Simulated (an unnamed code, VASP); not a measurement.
## MgCl2: VASP beside the unnamed code

```
Mg Cl
1.0
     3.14141    0.00000    0.00000
    -1.57071    2.72054    0.00000
     0.00000    0.00000   32.00000
Mg Cl
1 2
Cartesian
  0.0000 0.0000 16.0000
  0.0000 1.8137 17.4746
  0.0000 1.8137 14.5254
```

The cell was built by a generator and needn't be a form met in nature.

Alike in both runs: task single point; functional PBE; dispersion D3(BJ); k mesh 6 × 6 × 1; occupations gaussian, width 0.1 eV; no spin polarisation.

```csv
,VASP,unnamed code
version,VASP 6.6.1,unnamed code
potentials or method,"VASP PAW PBE potentials, release 64 (Mg, Cl)","scalar-relativistic, plane waves, PAW"
plane-wave cutoff (eV),520,420
valence electrons in the cell,16,24
```

```tsv
	VASP	unnamed code	unnamed code less VASP
gap on the k mesh at the Fermi level (eV)	4.88	4.86	-0.017
least direct gap on the mesh (eV)	5.74	5.73	-0.003
rms of the force components (eV/Å)	0.805	0.814	+0.0082
```

Atom by atom the forces differ by 0.008 eV/Å (rms over components). The functional is the same, so the differences come from potentials, cutoffs and numerics. The two sets of potentials don't hold the same shells in valence.

As with any semilocal functional, this PBE gap is likely too small.
